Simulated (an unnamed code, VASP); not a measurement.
# GeF2 (1T-GeF2, 2 layers, AA stacking) in two plane-wave programs, part 2 of 2

Aim: how closely do two programs agree when they are given the same cell, functional and k mesh? Of the first pair: The structure shown is the start of the unnamed-code relaxation below; VASP solves that cell, so the two are compared at the walk's first step.

VASP 6.6.1 and the unnamed code.

So far: The starting structure; the unnamed code: relaxation, PBE with D3(BJ); VASP: single point, PBE with D3(BJ), start cell, pair 1.

## Step 3: VASP: single point, PBE with D3(BJ), start cell, pair 1 (continued)

Level of this step: PBE with D3(BJ); plane waves and PAW (F, Ge_d) (VASP).

Numbers of over 12 decimals in the logs are rounded to 6 here.

Parts of OUTCAR (step 3):

```text
ion  position               nearest neighbor table
   1  0.667  0.333  0.348-   5 1.73   5 1.73   5 1.73
   2  0.333  0.667  0.432-   5 1.73   5 1.73   5 1.73
   3  0.667  0.333  0.568-   6 1.73   6 1.73   6 1.73
   4  0.333  0.667  0.652-   6 1.73   6 1.73   6 1.73
   5  0.000  0.000  0.390-   2 1.73   2 1.73   1 1.73   1 1.73   2 1.73   1 1.73
   6  0.000  0.000  0.610-   3 1.73   3 1.73   4 1.73   4 1.73   3 1.73   4 1.73

  LATTYP: Found a hexagonal cell.
 ALAT       =     2.4130400000
 C/A-ratio  =    10.1128211716

 Subroutine GETGRP returns: Found 12 space group operations
 (whereof 12 operations were pure point group operations)

The static configuration has the point symmetry D_3d.

 Found     19 irreducible k-points:

   k-points           NKPTS =     19   k-points in BZ     NKDIM =     19   number of bands    NBANDS=     34

   dimension x,y,z NGX =    18 NGY =   18 NGZ =  192
   dimension x,y,z NGXF=    36 NGYF=   36 NGZF=  384

   ENCUT  =  520.0 eV  38.22 Ry    6.18 a.u.   4.49  4.49 45.37*2*pi/ulx,y,z

   NELECT =      56.0000    total number of electrons

 k-points in reciprocal lattice and weights: Automatic mesh
   0.00000000  0.00000000  0.00000000       0.007
   0.08333333  0.00000000  0.00000000       0.042
   0.16666667  0.00000000  0.00000000       0.042
   0.25000000  0.00000000  0.00000000       0.042
   0.33333333  0.00000000  0.00000000       0.042
   0.41666667  0.00000000  0.00000000       0.042
   0.50000000  0.00000000  0.00000000       0.021
   0.08333333  0.08333333  0.00000000       0.042
   0.16666667  0.08333333  0.00000000       0.083
[...]
0.33333333  0.25000000  0.00000000       0.083
   0.33333333  0.33333333  0.00000000       0.014

 dipolmoment           0.000000      0.000000      0.000000 electrons x Angstroem

 average (electrostatic) potential at core
       1 -83.3062       2 -83.3917       3 -83.3917       4 -83.3062       5 -80.2865
       6 -80.2865

 E-fermi :   4.6390

 k-point     1 :       0.0000    0.0000    0.0000
  band No.  band energies     occupation
    ...
     26      -7.3012      2.00000
     27      -0.0439      2.00000
     28       0.3808      2.00000
     29       3.8912      2.00000
     30       4.2479      1.99920
     31       4.9206      0.00714
     32       5.0056      0.00131
     33       6.1510      0.00000
     34       6.3926      0.00000

 k-point     2 :       0.0833    0.0000    0.0000
  band No.  band energies     occupation
    ...
     26      -7.3093      2.00000
     27       0.3739      2.00000
     28       0.7678      2.00000
     29       4.2877      1.99822
     30       4.6303      1.08713
     31       5.1863      0.00004
     32       5.3594      0.00000
     33       6.3754      0.00000
     34       6.5732      0.00000

 k-point     3 :       0.1667    0.0000    0.0000
  band No.  band energies     occupation
    ...
     24      -8.2970      2.00000
     25      -7.3680      2.00000
     26      -7.3659      2.00000
     27       1.3318      2.00000
     28       1.6415      2.00000
     29       5.1659      0.00005
     30       5.4304      0.00000
     31       5.8934      0.00000
     32       6.4576      0.00000
     33       6.9945      0.00000
    ...

 Edisp (eV)   -0.97666

  Total      88.66326    88.66327    88.71320     0.00000     0.00000     0.00000
  in kB    1154.40383  1154.40390  1155.05400     0.00000     0.00000     0.00000
  external pressure =     1154.62 kB  Pullay stress =        0.00 kB

  energy-cutoff  :      520.00
  volume of cell :      123.05
      direct lattice vectors                 reciprocal lattice vectors
     2.413040000  0.000000000  0.000000000     0.414415012  0.239262612  0.000000000
    -1.206520000  2.089754000  0.000000000     0.000000000  0.478525224  0.000000000
     0.000000000  0.000000000 24.402642000     0.000000000  0.000000000  0.040979169

 POSITION                                       TOTAL-FORCE (eV/Angst)
 -----------------------------------------------------------------------------------
      1.20652      0.69658      8.50000         0.000000      0.000000    -21.658870
     -0.00000      1.39317     10.55132         0.000000      0.000000     21.822094
      1.20652      0.69658     13.85132        -0.000000     -0.000000    -21.822094
     -0.00000      1.39317     15.90264        -0.000000     -0.000000     21.658870
      0.00000      0.00000      9.52566        -0.000000      0.000000     -0.132199
      0.00000      0.00000     14.87698        -0.000000      0.000000      0.132199
 -----------------------------------------------------------------------------------
    total drift:                                0.000000      0.000000      0.000000

  FREE ENERGIE OF THE ION-ELECTRON SYSTEM (eV)
  ---------------------------------------------------
  free  energy   TOTEN  =         3.1400636647 eV

  energy  without entropy=        3.1589396679  energy(sigma->0) =        3.14950167

 vacuum level on the upper side and lower side of the slab         6.423         6.423

 total charge
# of ion       s       p       d       tot
------------------------------------------
    1        1.827   4.532   0.000   6.359
    2        1.829   4.531   0.000   6.360
    3        1.829   4.531   0.000   6.360
    4        1.827   4.532   0.000   6.359
    5        1.386   1.480  10.755  13.621
    6        1.386   1.480  10.755  13.621
--------------------------------------------------
tot         10.084  21.086  21.510  52.680

[... 3 further parts left out ...]
```

## Step 4: Differences

Known differences besides the potentials themselves: the cutoff is 420 eV in the unnamed code and 520 eV in VASP. Total energies have different zeros and are not compared.

Forces (eV/Å; atoms numbered as in POSCAR):

| atom | unnamed code x, y, z | VASP x, y, z |
| --- | --- | --- |
| F1 | 0.000, 0.000, -21.382 | 0.000, 0.000, -21.659 |
| F2 | 0.000, 0.000, 21.550 | 0.000, 0.000, 21.822 |
| F3 | 0.000, 0.000, -21.550 | 0.000, 0.000, -21.822 |
| F4 | 0.000, 0.000, 21.382 | 0.000, 0.000, 21.659 |
| Ge5 | 0.000, 0.000, -0.139 | 0.000, 0.000, -0.132 |
| Ge6 | 0.000, 0.000, 0.139 | 0.000, 0.000, 0.132 |

The forces differ by 130 meV/Å r.m.s., which is 1.3 % of the r.m.s. force of 10.249 eV/Å (both taken over all components). Where the cell holds vacuum, a pressure given here is an average over it and none of the material.

## Step 5: unnamed code: relaxation, PBE with D3(BJ)

This run makes the geometry at which the two programs are then compared.

The structure compared here is the end of the unnamed-code relaxation.

This is the run of step 2 again, met here at its other cell.

## Step 6: VASP: single point, PBE with D3(BJ), cell relaxed in part, pair 2

The same cell, functional, mesh and smearing now go to VASP, with its own data sets.

Input file INCAR:

```
SYSTEM = GeF2
PREC = Accurate
ENCUT = 600
EDIFF = 1E-06
NELM = 120
ISMEAR = -1
SIGMA = 0.05
LREAL = .FALSE.
ALGO = Normal
GGA = PE
IVDW = 12
NBANDS = 34
LORBIT = 11
LWAVE = .FALSE.
LCHARG = .FALSE.
ISIF = 2
LDIPOL = .TRUE.
IDIPOL = 3
DIPOL = 0.5 0.5 0.5
LVHAR = .TRUE.
LASPH = .TRUE.
GGA_COMPAT = .FALSE.
EFERMI = MIDGAP
NELMDL = -8
KPAR = 2
```

Input file POSCAR:

```
GeF2
1.0
    3.6114525934      0.0000000000      0.0000000000
   -1.8057262967      3.1276096904      0.0000000000
    0.0000000000      0.0000000000     24.4026417235
F Ge
4 2
Direct
    0.6666666667      0.3333333333      0.3703821312
    0.3333333333      0.6666666667      0.4512827412
    0.6666666667      0.3333333333      0.5487172588
    0.3333333333      0.6666666667      0.6296178688
    0.0000000000      0.0000000000      0.4109361486
    0.0000000000      0.0000000000      0.5890638514
```

Input file KPOINTS:

```
Automatic mesh
0
Gamma
12 12 1
0 0 0
```

The projector-augmented-wave data sets are F and Ge_d (PBE family, release 64).

Started as:

```console
$ mpirun -np 2 vasp_std
```

The log of the run:

```text
[... set-up lines as in an earlier step ...]
 entering main loop
       N       E                     dE             d eps       ncg     rms          rms(c)
DAV:   1     0.683218687534E+03    0.68322E+03   -0.29248E+04  1628   0.245E+03
DAV:   2     0.938030371113E+02   -0.58942E+03   -0.57409E+03  1712   0.669E+02
DAV:   3    -0.250496936668E+02   -0.11885E+03   -0.11662E+03  1746   0.216E+02
DAV:   4    -0.308412927455E+02   -0.57916E+01   -0.57702E+01  1508   0.621E+01
[...]
DAV:  19    -0.274360460998E+02   -0.14395E-04   -0.95548E-07  1056   0.449E-03    0.569E-04
DAV:  20    -0.274360496428E+02   -0.35430E-05   -0.19887E-07  1040   0.358E-03    0.392E-04
DAV:  21    -0.274360502722E+02   -0.62939E-06   -0.79497E-08   996   0.256E-03
   1 F= -.27971560E+02 E0= -.27971560E+02  d E =-.231074E-11
```

Parts of OUTCAR (step 6):

```text
 Edisp (eV)   -0.53551

  Total      -0.10306    -0.10306    -0.18182    -0.00000    -0.00000     0.00000
  in kB      -0.59907    -0.59907    -1.05688    -0.00000    -0.00000     0.00000
  external pressure =       -0.75 kB  Pullay stress =        0.00 kB

 POSITION                                       TOTAL-FORCE (eV/Angst)
 -----------------------------------------------------------------------------------
      1.80573      1.04254      9.03830        -0.000000      0.000000     -0.006340
     -0.00000      2.08507     11.01249         0.000000      0.000000      0.005950
      1.80573      1.04254     13.39015        -0.000000     -0.000000     -0.005950
     -0.00000      2.08507     15.36434         0.000000     -0.000000      0.006340
      0.00000      0.00000     10.02793        -0.000000      0.000000     -0.000418
      0.00000      0.00000     14.37471         0.000000     -0.000000      0.000418
 -----------------------------------------------------------------------------------
    total drift:                                0.000000      0.000000      0.000000

  FREE ENERGIE OF THE ION-ELECTRON SYSTEM (eV)
  ---------------------------------------------------
  free  energy   TOTEN  =       -27.9715599689 eV

  energy  without entropy=      -27.9715599689  energy(sigma->0) =      -27.97155997

[... 1 part as in an earlier step ...]

[... 2 further parts left out ...]
[key lines of the parts left out:]
E-fermi :  -3.1002
```

## Step 7: Differences

What differs besides the data sets and the points named for the pairs above, as far as they apply: the cutoff is 420 eV in the unnamed code and 600 eV in VASP; the unnamed code's pressure holds a Pulay correction, VASP's none. Total energies have different zeros and are not compared.

Compared:

| quantity | unnamed code | VASP | difference |
| --- | --- | --- | --- |
| pressure (GPa) | -0.01 | -0.08 | +0.06 |
| gap on the k mesh (eV) | 2.518 | 2.514 | +0.004 |

The largest component of a force difference here is 9 meV/Å. A gap on the mesh is an upper bound, since the band edges may lie between its points. Where the cell holds vacuum, a pressure given here is an average over it and none of the material.

## Step 8: Results

| Item | Value |
| --- | --- |
| r.m.s. force difference (single point, PBE with D3(BJ), start cell, pair 1) | 1.3 % of the r.m.s. force |
| difference in gap on the k mesh (single point, PBE with D3(BJ), cell relaxed in part, pair 2) | 0.0041 eV |

In words: The r.m.s. force difference is 1.3 % of the r.m.s. force (single point, PBE with D3(BJ), start cell, pair 1), within the 3 % picked in this series as the mark of a large difference. Such differences can come from data sets, numerical settings and the points named under the comparisons, not from the functional's error against experiment.

[Lines on the potential files, build, host, timing and source positions are cut from VASP's logs without a mark.]

[Logs are printed without paths, hosts, clocks, repeated set-up lines and the standing remarks that a program may print on its own settings, such as how far it seeks lower states.]

[Hosts, paths, dates, database ids (printed as entryN), source tags and the programs' standing remarks are cut or masked in the printed files.]

[VASP runs that did not converge can be left out without a line of their own.]
